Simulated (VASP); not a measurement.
Method: PBE GGA, VASP's PBE PAW potentials (set 64) (plane waves; VASP).

Input for VASP

### INCAR
```
LWAVE = .TRUE.
EDIFFG = -0.03   ! ionic stop
ALGO = Normal
ISIF = 2
NSW = 120   ! most ionic steps
GGA = PE
LREAL = .FALSE.
EDIFF = 1E-5
DIPOL = 0.5 0.5 0.5
IBRION = 2
LMAXMIX = 4   ! l cut-off of mixed one-centre charges
LCHARG = .FALSE.
ISMEAR = 1   ! Methfessel-Paxton
SIGMA = 0.1   ! width (eV)
NELM = 100   ! most electronic steps
PREC = Normal
LASPH = .TRUE.   ! aspherical one-centre terms
LDIPOL = .TRUE.
SYSTEM = Nb16
ENCUT = 400
IDIPOL = 3
NELMIN = 4
```

**KPOINTS**
```
Automatic mesh
0
Gamma
5 6 1
0 0 0
```

POSCAR:
```
Nb16
1
    6.6172211722    -0.0000000000     0.0000000000
    3.3086105861     4.6790822083     0.0000000000
   -0.0000000000     0.0000000000    21.0551525704
Nb
16
Direct
  0.7500000000   0.5000000000   0.3359362904
  0.2500000000   0.5000000000   0.3359362904
  0.7500000000   1.0000000000   0.3359362904
  0.2500000000   1.0000000000   0.3359362904
  0.0000000000   0.0000000000   0.4425823757
  0.5000000000   1.0000000000   0.4425823757
  0.0000000000   0.5000000000   0.4425823757
  0.5000000000   0.5000000000   0.4425823757
  0.7500000000   0.5000000000   0.5574176243
  0.2500000000   0.5000000000   0.5574176243
  0.7500000000   1.0000000000   0.5574176243
  0.2500000000   0.0000000000   0.5574176243
  0.0000000000   0.0000000000   0.6640637096
  0.5000000000   0.0000000000   0.6640637096
  0.0000000000   0.5000000000   0.6640637096
  0.5000000000   0.5000000000   0.6640637096
```

POTCAR, in this order: Nb_sv (PBE.64 set). Program: vasp_std.

The run wrote:

OUTCAR:
```
 ion  position               nearest neighbor table
   1  0.750  0.500  0.336-   7 2.79   8 2.79   3 2.87   3 2.87   4 2.87   4 2.87
   2  0.250  0.500  0.336-   7 2.79   8 2.79   4 2.87   3 2.87   4 2.87   3 2.87
   3  0.750  0.000  0.336-   5 2.79   6 2.79   1 2.87   1 2.87   2 2.87   2 2.87
   4  0.250  0.000  0.336-   5 2.79   6 2.79   2 2.87   1 2.87   2 2.87   1 2.87
   5  0.000  0.000  0.443-   3 2.79   4 2.79   7 2.87   7 2.87   8 2.87   8 2.87  12 2.93  11 2.93
  LATTYP: Found a base centered orthorhombic cell.
 ALAT       =     6.6172211722
 B/A-ratio  =     1.4142136364
 C/A-ratio  =     3.1818722727
 Subroutine PRICEL returns following result:
  LATTYP: Found a base centered orthorhombic cell.
 ALAT       =     3.3086105861
 B/A-ratio  =     1.4142136364
 C/A-ratio  =     6.3637445455
 Subroutine GETGRP returns: Found  8 space group operations
The static configuration has the point symmetry C_2v.
 The point group associated with its full space group is D_2h.
The dynamic configuration has the point symmetry C_2v.
 Subroutine INISYM returns: Found  8 space group operations
 Subroutine IBZKPT returns following result:
 Found     16 irreducible k-points:

 Following reciprocal coordinates:
            Coordinates               Weight
...
```

OSZICAR:
```
       N       E                     dE             d eps       ncg     rms          rms(c)
DAV:   1     0.218393592218E+04    0.21839E+04   -0.10621E+05  5040   0.132E+03
DAV:   2     0.637171919352E+02   -0.21202E+04   -0.20641E+04  4780   0.553E+02
DAV:   3    -0.142870264189E+03   -0.20659E+03   -0.19998E+03  6136   0.109E+02
DAV:   4    -0.167752810949E+03   -0.24883E+02   -0.24433E+02  7376   0.358E+01
DAV:   5    -0.170372248083E+03   -0.26194E+01   -0.26006E+01  6016   0.942E+00    0.297E+01
DAV:   6    -0.183251711043E+03   -0.12879E+02   -0.16903E+02  5880   0.415E+01    0.254E+01
DAV:   7    -0.160092217124E+03    0.23159E+02   -0.16184E+02  6256   0.302E+01    0.113E+01
DAV:   8    -0.155241011922E+03    0.48512E+01   -0.35702E+01  5656   0.126E+01    0.519E+00
DAV:   9    -0.155390389445E+03   -0.14938E+00   -0.50501E+00  6064   0.514E+00    0.438E+00
DAV:  10    -0.155418446829E+03   -0.28057E-01   -0.27095E-01  5904   0.163E+00    0.423E+00
DAV:  11    -0.155428473385E+03   -0.10027E-01   -0.52524E-02  6096   0.106E+00    0.256E+00
DAV:  12    -0.155410656036E+03    0.17817E-01   -0.19410E-01  5456   0.209E+00    0.157E+00
DAV:  13    -0.155410322150E+03    0.33389E-03   -0.20569E-02  6568   0.518E-01    0.104E+00
DAV:  14    -0.155410304058E+03    0.18093E-04   -0.82839E-03  5432   0.433E-01    0.211E-01
DAV:  15    -0.155410776698E+03   -0.47264E-03   -0.82379E-03  6328   0.346E-01    0.599E-01
DAV:  16    -0.155410122598E+03    0.65410E-03   -0.16869E-03  5552   0.161E-01    0.376E-01
DAV:  17    -0.155409948924E+03    0.17367E-03   -0.23927E-03  5736   0.235E-01    0.781E-02
DAV:  18    -0.155409839236E+03    0.10969E-03   -0.39945E-04  5816   0.659E-02    0.554E-02
DAV:  19    -0.155409960142E+03   -0.12091E-03   -0.42997E-05  3896   0.248E-02    0.542E-02
DAV:  20    -0.155410163564E+03   -0.20342E-03   -0.11525E-04  4568   0.408E-02    0.255E-02
DAV:  21    -0.155410280943E+03   -0.11738E-03   -0.17559E-05  3112   0.205E-02    0.151E-02
DAV:  22    -0.155410417808E+03   -0.13687E-03   -0.88956E-06  2976   0.143E-02    0.109E-02
DAV:  23    -0.155410488708E+03   -0.70900E-04   -0.12563E-05  3056   0.165E-02    0.126E-02
DAV:  24    -0.155410505885E+03   -0.17176E-04   -0.36282E-06  2616   0.112E-02    0.136E-02
DAV:  25    -0.155410522664E+03   -0.16780E-04   -0.24695E-06  2760   0.585E-03    0.103E-02
DAV:  26    -0.155410525138E+03   -0.24739E-05   -0.10602E-06  2560   0.531E-03
   1 F= -.15541053E+03 E0= -.15541182E+03  d E =-.155411E+03
       N       E                     dE             d eps       ncg     rms          rms(c)
DAV:   1    -0.155407922739E+03    0.25999E-02   -0.25735E+00  3980   0.676E+00    0.254E-01
DAV:   2    -0.155422040361E+03   -0.14118E-01   -0.12891E-01  4352   0.172E+00    0.265E-01
DAV:   3    -0.155420794125E+03    0.12462E-02   -0.15108E-02  5772   0.610E-01    0.153E-01
DAV:   4    -0.155420454464E+03    0.33966E-03   -0.20732E-03  6928   0.202E-01    0.111E-01
DAV:   5    -0.155420402975E+03    0.51489E-04   -0.49522E-04  6904   0.117E-01    0.291E-02
DAV:   6    -0.155420415314E+03   -0.12339E-04   -0.10629E-04  5744   0.386E-02    0.150E-02
DAV:   7    -0.155420415520E+03   -0.20616E-06   -0.23606E-05  3024   0.285E-02
   2 F= -.15542042E+03 E0= -.15542169E+03  d E =-.989038E-02
       N       E                     dE             d eps       ncg     rms          rms(c)
DAV:   1    -0.155359477504E+03    0.60938E-01   -0.15627E+01  3984   0.167E+01    0.675E-01
DAV:   2    -0.155444086054E+03   -0.84609E-01   -0.78756E-01  4288   0.424E+00    0.625E-01
DAV:   3    -0.155439701701E+03    0.43844E-02   -0.97444E-02  5796   0.147E+00    0.394E-01
DAV:   4    -0.155436479317E+03    0.32224E-02   -0.14336E-02  6944   0.552E-01    0.272E-01
DAV:   5    -0.155436236196E+03    0.24312E-03   -0.34479E-03  6808   0.302E-01    0.695E-02
DAV:   6    -0.155436288905E+03   -0.52709E-04   -0.69497E-04  6680   0.915E-02    0.353E-02
DAV:   7    -0.155436292096E+03   -0.31907E-05   -0.14325E-04  5552   0.641E-02    0.157E-02
DAV:   8    -0.155436303586E+03   -0.11490E-04   -0.16181E-05  2832   0.203E-02    0.952E-03
DAV:   9    -0.155436310050E+03   -0.64644E-05   -0.50136E-06  2616   0.136E-02
   3 F= -.15543631E+03 E0= -.15543806E+03  d E =-.257849E-01
       N       E                     dE             d eps       ncg     rms          rms(c)
DAV:   1    -0.155104645247E+03    0.33166E+00   -0.62625E+01  3992   0.334E+01    0.153E+00
DAV:   2    -0.155436327431E+03   -0.33168E+00   -0.32439E+00  4296   0.844E+00    0.110E+00
DAV:   3    -0.155446956695E+03   -0.10629E-01   -0.44338E-01  5836   0.278E+00    0.867E-01
DAV:   4    -0.155425143406E+03    0.21813E-01   -0.75428E-02  7016   0.130E+00    0.559E-01
DAV:   5    -0.155424306885E+03    0.83652E-03   -0.17788E-02  6588   0.670E-01    0.142E-01
DAV:   6    -0.155424452615E+03   -0.14573E-03   -0.32853E-03  6384   0.196E-01    0.704E-02
DAV:   7    -0.155424437650E+03    0.14964E-04   -0.67092E-04  6548   0.129E-01    0.338E-02
DAV:   8    -0.155424473778E+03   -0.36128E-04   -0.79677E-05  4912   0.326E-02    0.216E-02
DAV:   9    -0.155424476662E+03   -0.28837E-05   -0.38288E-05  3768   0.403E-02
   4 F= -.15542448E+03 E0= -.15542728E+03  d E =-.139515E-01
       N       E                     dE             d eps       ncg     rms          rms(c)
DAV:   1    -0.155289566645E+03    0.13491E+00   -0.30001E+01  3984   0.231E+01    0.861E-01
DAV:   2    -0.155452873793E+03   -0.16331E+00   -0.15382E+00  4232   0.581E+00    0.861E-01
DAV:   3    -0.155444055100E+03    0.88187E-02   -0.17449E-01  5812   0.201E+00    0.580E-01
DAV:   4    -0.155440153052E+03    0.39020E-02   -0.24069E-02  7108   0.672E-01    0.463E-01
DAV:   5    -0.155439286354E+03    0.86670E-03   -0.45814E-03  6928   0.350E-01    0.177E-01
DAV:   6    -0.155439377306E+03   -0.90952E-04   -0.14683E-03  6608   0.180E-01    0.674E-02
DAV:   7    -0.155439364878E+03    0.12428E-04   -0.72891E-04  6512   0.112E-01    0.228E-02
DAV:   8    -0.155439369733E+03   -0.48551E-05   -0.65011E-05  4824   0.364E-02
   5 F= -.15543937E+03 E0= -.15544159E+03  d E =-.288446E-01
       N       E                     dE             d eps       ncg     rms          rms(c)
DAV:   1    -0.155424500237E+03    0.14865E-01   -0.41135E+00  4184   0.826E+00    0.336E-01
DAV:   2    -0.155447010426E+03   -0.22510E-01   -0.22761E-01  4408   0.196E+00    0.208E-01
DAV:   3    -0.155448313395E+03   -0.13030E-02   -0.17405E-02  6396   0.465E-01    0.187E-01
DAV:   4    -0.155447417712E+03    0.89568E-03   -0.28796E-03  6252   0.256E-01    0.126E-01
DAV:   5    -0.155447419232E+03   -0.15205E-05   -0.13677E-03  6072   0.161E-01    0.420E-02
DAV:   6    -0.155447388915E+03    0.30317E-04   -0.27426E-04  5344   0.640E-02    0.187E-02
DAV:   7    -0.155447388713E+03    0.20233E-06   -0.37504E-05  3944   0.231E-02
   6 F= -.15544739E+03 E0= -.15544964E+03  d E =-.801898E-02
       N       E                     dE             d eps       ncg     rms          rms(c)
DAV:   1    -0.155431489931E+03    0.15899E-01   -0.35533E+00  4184   0.768E+00    0.314E-01
DAV:   2    -0.155450888199E+03   -0.19398E-01   -0.19620E-01  4404   0.183E+00    0.196E-01
DAV:   3    -0.155452032975E+03   -0.11448E-02   -0.15294E-02  6396   0.436E-01    0.176E-01
DAV:   4    -0.155451230973E+03    0.80200E-03   -0.25607E-03  6196   0.241E-01    0.118E-01
DAV:   5    -0.155451239721E+03   -0.87482E-05   -0.11893E-03  6132   0.150E-01    0.391E-02
DAV:   6    -0.155451215472E+03    0.24249E-04   -0.23992E-04  5392   0.596E-02    0.176E-02
DAV:   7    -0.155451216892E+03   -0.14201E-05   -0.31275E-05  3664   0.216E-02
   7 F= -.15545122E+03 E0= -.15545327E+03  d E =-.118472E-01
```

### OUTCAR
```
------------------------ aborting loop because EDIFF is reached ----------------------------------------
  FORCE on cell =-STRESS in cart. coord.  units (eV):
  Direction    XX          YY          ZZ          XY          YZ          ZX
  --------------------------------------------------------------------------------------
  Total       -8.5950502    -12.7923394     -2.0402596      0.0000000      0.0000000      0.0000000
  in kB      -21.1234222    -31.4387910     -5.0141959      0.0000000      0.0000000      0.0000000
  external PRESSURE =     -19.1921363 kB  Pullay stress =       0.0000000 kB
  volume of cell :      651.92
      direct lattice vectors                 reciprocal lattice vectors
     6.617221172  0.000000000  0.000000000     0.151120837 -0.106858563  0.000000000
     3.308610586  4.679082208  0.000000000     0.000000000  0.213717126  0.000000000
     0.000000000  0.000000000 21.055152570     0.000000000  0.000000000  0.047494313
 POSITION                                       TOTAL-FORCE (eV/Angst)
 -----------------------------------------------------------------------------------
      6.61722      2.33954      7.12083         0.000000      0.000000      0.023389
      3.30861      2.33954      7.12083        -0.000000      0.000000      0.023389
      4.96292      0.00000      7.12083        -0.000000     -0.000000      0.023389
      1.65431      0.00000      7.12083         0.000000     -0.000000      0.023389
      0.00000      0.00000      9.34884        -0.000000      0.000000     -0.028584
      3.30861      0.00000      9.34884        -0.000000     -0.000000     -0.028584
      1.65431      2.33954      9.34884        -0.000000      0.000000     -0.028584
      4.96292      2.33954      9.34884         0.000000      0.000000     -0.028584
      6.61722      2.33954     11.70631         0.000000      0.000000      0.028584
      3.30861      2.33954     11.70631         0.000000     -0.000000      0.028584
      4.96292      0.00000     11.70631        -0.000000     -0.000000      0.028584
      1.65431      0.00000     11.70631        -0.000000      0.000000      0.028584
      0.00000      0.00000     13.93432        -0.000000     -0.000000     -0.023389
      3.30861      0.00000     13.93432        -0.000000      0.000000     -0.023389
      1.65431      2.33954     13.93432        -0.000000     -0.000000     -0.023389
      4.96292      2.33954     13.93432         0.000000     -0.000000     -0.023389
 -----------------------------------------------------------------------------------
    total drift:                                0.000000      0.000000      0.000000
  FREE ENERGIE OF THE ION-ELECTRON SYSTEM (eV)
  ---------------------------------------------------
  free  energy   TOTEN  =      -155.4512168919 eV

  energy  without entropy=     -155.4573721141  energy(sigma->0) =     -155.45326863

 reached required accuracy - stopping structural energy minimisation
```
(Selected blocks of OUTCAR.)

File CONTCAR:
```
Nb16
   1.00000000000000
     6.6172211721999998    0.0000000000000000    0.0000000000000000
     3.3086105860999999    4.6790822082999997    0.0000000000000000
     0.0000000000000000    0.0000000000000000   21.0551525704000007
  Nb
    16
Direct
     0.7500000000000000    0.5000000000000000    0.3381991613840070
     0.2500000000000000    0.5000000000000000    0.3381991613840070
     0.7500000000000000    0.0000000000000000    0.3381991613840070
     0.2500000000000000    0.0000000000000000    0.3381991613840070
     0.0000000000000000    0.0000000000000000    0.4440167255077917
     0.5000000000000000    0.0000000000000000    0.4440167255077917
     0.0000000000000000    0.5000000000000000    0.4440167255077917
     0.5000000000000000    0.5000000000000000    0.4440167255077917
     0.7500000000000000    0.5000000000000000    0.5559832744922082
     0.2500000000000000    0.5000000000000000    0.5559832744922082
     0.7500000000000000    0.0000000000000000    0.5559832744922082
     0.2500000000000000    0.0000000000000000    0.5559832744922082
     0.0000000000000000    0.0000000000000000    0.6618008386159930
     0.5000000000000000    0.0000000000000000    0.6618008386159930
     0.0000000000000000    0.5000000000000000    0.6618008386159930
     0.5000000000000000    0.5000000000000000    0.6618008386159930
```

The cell is a thin slab with vacuum, built from Nb (bcc): (110) face.
